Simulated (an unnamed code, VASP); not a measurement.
# NbTeS (1T-NbSTe, 1 layer): VASP beside the unnamed code, part 2 of 2

Aim: how closely do two programs agree when they are given the same cell, functional and k mesh? Of the first pair: The structure shown is the start of the unnamed-code relaxation below; VASP solves that cell, so the two are compared at the walk's first step.

VASP 6.6.1 and the unnamed code.

So far: The structure; the unnamed code: relaxation, PBE; VASP: single point, PBE, start cell, pair 1.

**3. VASP: single point, PBE, start cell, pair 1 (continued)**

Level of this step: PBE; plane waves and PAW (Te, Nb_sv, S) (VASP).

Numbers of over 12 decimals in the logs are rounded to 6 here.

OUTCAR, selected parts (step 3):

```text
ion  position               nearest neighbor table
   1  0.667  0.333  0.419-   2 2.88   2 2.88   2 2.88
   2  0.000  0.000  0.513-   3 2.55   3 2.55   3 2.55   1 2.88   1 2.88   1 2.88
   3  0.333  0.667  0.581-   2 2.55   2 2.55   2 2.55

  LATTYP: Found a hexagonal cell.
 ALAT       =     3.7238640000
 C/A-ratio  =     5.4443317479

 Subroutine GETGRP returns: Found  6 space group operations
 (whereof  6 operations were pure point group operations)

The static configuration has the point symmetry C_3v.

 Found     19 irreducible k-points:

   k-points           NKPTS =     19   k-points in BZ     NKDIM =     19   number of bands    NBANDS=     18

   dimension x,y,z NGX =    24 NGY =   24 NGZ =  140
   dimension x,y,z NGXF=    48 NGYF=   48 NGZF=  280

   ENCUT  =  400.0 eV  29.40 Ry    5.42 a.u.   6.07  6.07 33.06*2*pi/ulx,y,z

   NELECT =      25.0000    total number of electrons

 k-points in reciprocal lattice and weights: Automatic mesh
   0.00000000  0.00000000  0.00000000       0.007
   0.08333333  0.00000000  0.00000000       0.042
   0.16666667 -0.00000000  0.00000000       0.042
   0.25000000 -0.00000000  0.00000000       0.042
   0.33333333 -0.00000000  0.00000000       0.042
   0.41666667 -0.00000000  0.00000000       0.042
   0.50000000 -0.00000000  0.00000000       0.021
   0.08333333  0.08333333  0.00000000       0.042
   0.16666667  0.08333333  0.00000000       0.083
[...]
0.33333333  0.25000000  0.00000000       0.083
   0.33333333  0.33333333  0.00000000       0.014

 dipolmoment           0.000000      0.000000      0.052611 electrons x Angstroem

 average (electrostatic) potential at core
       1 -95.7929       2 -91.1363       3 -93.0746

 E-fermi :  -1.3250

 k-point     1 :       0.0000    0.0000    0.0000
  band No.  band energies     occupation
    ...
      8      -4.8091      2.00000
      9      -4.8091      2.00000
     10      -3.4899      2.00000
     11      -1.5161      1.95718
     12      -1.5161      1.95718
     13      -1.1375      0.04591
     14      -1.1375      0.04591
     15      -0.7481      0.00002
     16       2.0544      0.00000
     17       2.0544      0.00000
    ...

 k-point     2 :       0.0833    0.0000    0.0000
  band No.  band energies     occupation
    ...
      8      -4.9834      2.00000
      9      -4.7802      2.00000
     10      -3.3303      2.00000
     11      -2.1170      2.00000
     12      -1.8627      1.99996
     13      -1.2315      0.26694
     14      -0.7933      0.00005
     15      -0.4422      0.00000
     16       1.6455      0.00000
     17       1.9698      0.00000
    ...

 k-point     3 :       0.1667   -0.0000    0.0000
  band No.  band energies     occupation
    ...
      9      -4.7134      2.00000
     10      -3.3233      2.00000
     11      -2.9677      2.00000
     12      -2.2587      2.00000
     13      -1.3667      1.39463
     14      -0.4272      0.00000
     15      -0.2530      0.00000
     16       1.1893      0.00000
     17       1.8297      0.00000
     18       2.9346      0.00000

  Total       -3.7381764     -3.7381768     -1.3927736     -0.0000000      0.0000000     -0.0000000
  in kB      -24.5987878    -24.5987904     -9.1650414     -0.0000000      0.0000000     -0.0000000
  external PRESSURE =     -19.4542065 kB  Pullay stress =       0.0000000 kB

  energy-cutoff  :      400.00
  volume of cell :      243.48
      direct lattice vectors                 reciprocal lattice vectors
     3.723864000  0.000000000  0.000000000     0.268538271  0.155040635  0.000000000
    -1.861932000  3.224961000  0.000000000     0.000000000  0.310081269  0.000000000
     0.000000000  0.000000000 20.273951000     0.000000000  0.000000000  0.049324377

 POSITION                                       TOTAL-FORCE (eV/Angst)
 -----------------------------------------------------------------------------------
      1.86193      1.07499      8.50000         0.000000      0.000000      0.314465
      0.00000      0.00000     10.41023         0.000000      0.000000      0.205120
     -0.00000      2.14997     11.77395        -0.000000      0.000000     -0.519585
 -----------------------------------------------------------------------------------
    total drift:                               -0.000000     -0.000001     -0.000481

  FREE ENERGIE OF THE ION-ELECTRON SYSTEM (eV)
  ---------------------------------------------------
  free  energy   TOTEN  =       -19.4066586934 eV

  energy  without entropy=      -19.3809663024  energy(sigma->0) =      -19.39381250

 vacuum level on the upper side and lower side of the slab         3.961         3.168

 total charge
# of ion       s       p       d       tot
------------------------------------------
    1        1.386   1.960   0.041   3.387
    2        2.150   6.001   2.301  10.452
    3        1.348   2.336   0.000   3.684
--------------------------------------------------
tot          4.884  10.297   2.341  17.522

[... 3 further parts left out ...]
```

This run has no spin polarisation. Its electron count is odd, so without a moment it is a metal by construction.

**4. Comparison**

Known differences besides the potentials themselves: the data sets hold 35 valence electrons in the unnamed code (on its default PAW (the set named soft_2) files) and 25 in VASP; the cutoff is 420 eV in the unnamed code and 400 eV in VASP. Total energies have different zeros and are not compared.

Forces (eV/Å; atoms numbered as in POSCAR):

```
atom       unnamed x, y, z          VASP x, y, z
 Te1   0.000, 0.000, 0.313   0.000, 0.000, 0.314
 Nb2   0.000, 0.000, 0.200   0.000, 0.000, 0.205
  S3  0.000, 0.000, -0.513  0.000, 0.000, -0.520
```

The forces differ by 2.9 meV/Å r.m.s., which is 1.3 % of the r.m.s. force of 0.214 eV/Å (both taken over all components). Where the cell holds vacuum, a pressure given here is an average over it and none of the material.

**5. The unnamed code: relaxation, PBE**

This run makes the geometry at which the two programs are then compared.

The structure compared here is the end of the unnamed-code relaxation.

This is the run of step 2 again, met here at its other cell.

**6. VASP: single point, PBE, cell relaxed in part, pair 2**

The same cell, functional, mesh and smearing now go to VASP, with its own data sets.

INCAR

```
SYSTEM = NbTeS
PREC = Accurate
ENCUT = 500
EDIFF = 1E-06
NELM = 120
ISMEAR = -1
SIGMA = 0.05
LREAL = .FALSE.
ALGO = Normal
GGA = PE
NBANDS = 18
LASPH = .TRUE.
LORBIT = 11
LWAVE = .FALSE.
LCHARG = .FALSE.
ISIF = 2
LDIPOL = .TRUE.
IDIPOL = 3
DIPOL = 0.5 0.5 0.505
LVHAR = .TRUE.
GGA_COMPAT = .FALSE.
NELMDL = -8
```

POSCAR

```
NbTeS
1.0
    3.5356197689      0.0000000000      0.0000000000
   -1.7678098845      3.0619365380      0.0000000000
    0.0000000000      0.0000000000     20.2739510831
Te Nb S
1 1 1
Direct
    0.6666666667      0.3333333333      0.4170572403
    0.0000000000      0.0000000000      0.5136619730
    0.3333333333      0.6666666667      0.5827590171
```

KPOINTS

```
Automatic mesh
0
Gamma
12 12 1
0 0 0
```

PAW data sets: Te, Nb_sv and S (PBE family, release 64).

Started as:

```sh
$ mpirun -np 1 vasp_std
```

Output:

```text
[... set-up lines as in an earlier step ...]
 entering main loop
       N       E                     dE             d eps       ncg     rms          rms(c)
DAV:   1     0.154090123225E+03    0.15409E+03   -0.11165E+04   884   0.102E+03
DAV:   2    -0.336240249203E+01   -0.15745E+03   -0.15463E+03   964   0.275E+02
DAV:   3    -0.204468210892E+02   -0.17084E+02   -0.16869E+02  1322   0.732E+01
DAV:   4    -0.208896640002E+02   -0.44284E+00   -0.43931E+00  1008   0.127E+01
[...]
DAV:  26    -0.195881097264E+02   -0.19782E-05   -0.45648E-08   624   0.126E-03    0.516E-04
DAV:  27    -0.195881113715E+02   -0.16451E-05   -0.70442E-08   600   0.106E-03    0.494E-04
DAV:  28    -0.195881116141E+02   -0.24260E-06   -0.92261E-09   566   0.610E-04
   1 F= -.19588112E+02 E0= -.19576217E+02  d E =-.237901E-01
```

From OUTCAR (step 6):

```text
  Total       -0.0919745     -0.0919745     -0.0643785      0.0000000      0.0000000      0.0000000
  in kB       -0.6713946     -0.6713946     -0.4699499      0.0000000      0.0000000      0.0000000
  external PRESSURE =      -0.6042464 kB  Pullay stress =       0.0000000 kB

 POSITION                                       TOTAL-FORCE (eV/Angst)
 -----------------------------------------------------------------------------------
      1.76781      1.02065      8.45540        -0.000000      0.000000      0.007165
      0.00000      0.00000     10.41396        -0.000000     -0.000000      0.011902
     -0.00000      2.04129     11.81483         0.000000     -0.000000     -0.019067
 -----------------------------------------------------------------------------------
    total drift:                               -0.000000      0.000000     -0.000262

  FREE ENERGIE OF THE ION-ELECTRON SYSTEM (eV)
  ---------------------------------------------------
  free  energy   TOTEN  =       -19.5881116141 eV

  energy  without entropy=      -19.5643214991  energy(sigma->0) =      -19.57621656

[... 1 part as in an earlier step ...]

[... 2 further parts left out ...]
[key lines of the parts left out:]
E-fermi :  -0.8612
```

**7. Comparison**

What differs besides the data sets and the points named for the pairs above, as far as they apply: the data sets hold 35 valence electrons in the unnamed code (on its default PAW (the set named soft_2) files) and 25 in VASP; the cutoff is 420 eV in the unnamed code and 500 eV in VASP; the unnamed code's pressure holds a Pulay correction, VASP's none. Total energies have different zeros and are not compared.

The two programs side by side:

```
                                   quantity  unnamed  VASP  difference
                             pressure (GPa)    0.00  -0.06       +0.06
 work function, lower of the two faces (eV)    4.33   4.34       -0.01
work function, higher of the two faces (eV)    5.20   5.18       +0.01
```

The largest component of a force difference here is 19 meV/Å. Where the cell holds vacuum, a pressure given here is an average over it and none of the material.

**8. Results**

| Item | Value |
| --- | --- |
| r.m.s. force difference (single point, PBE, start cell, pair 1) | 1.3 % of the r.m.s. force |
| difference in work function, higher of the two faces (single point, PBE, cell relaxed in part, pair 2) | 0.013 eV |
| r.m.s. force difference (single point, PBE, cell relaxed in part, pair 2) | 7.9 meV/Å |

What this shows: The r.m.s. force difference is 7.9 meV/Å (single point, PBE, cell relaxed in part, pair 2), within the 12 meV/Å picked in this series as the mark of a large difference. The data sets hold unlike numbers of valence electrons (35 in the unnamed code and 25 in VASP), so part of the differences may come from the potentials. How closely two codes agree says nothing of how well the functional describes the real material.

[Lines on the potential files, build, host, timing and source positions are cut from VASP's logs without a mark.]

[Logs are printed without paths, hosts, clocks, repeated set-up lines and the standing remarks that a program may print on its own settings, such as how far it seeks lower states.]

[Hosts, paths, dates, database ids (printed as entryN), source tags and the programs' standing remarks are cut or masked in the printed files.]

[VASP runs that did not converge can be left out without a line of their own.]
